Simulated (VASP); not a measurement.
A 63-atom supercell of GaAs (zinc blende) holds As vacancy in charge state -1. It is relaxed twice with PBE, without spin polarisation (0 μB) and with the total moment held at 2 μB. The energies are then computed at these fixed geometries with HSE06 screened hybrid, VASP's PBE PAW potentials (set 64) (plane waves; VASP). Numerical set-up: PREC = Normal, LREAL = Auto, ISYM = 0, NELECT = 252.0, EDIFF = 1E-5, 400 eV cut-off, 1×1×1 Γ-centred mesh, Gaussian smearing of 0.050 eV, potentials Ga As.

The cell is charged, with a uniform compensating background. The supercell is sampled at Γ alone, which is coarse: total energies, pressure and levels can be off, energies of defects by several tenths of an eV.

Q: Which spin state lies lower, and by how much?

A: The state with 0 μB lies lower, by 0.41 eV.

The cell is a supercell with a defect, built from GaAs (zinc blende). The cell's shape and the atoms' positions come from PBE, and the atoms aren't relaxed further with HSE06.
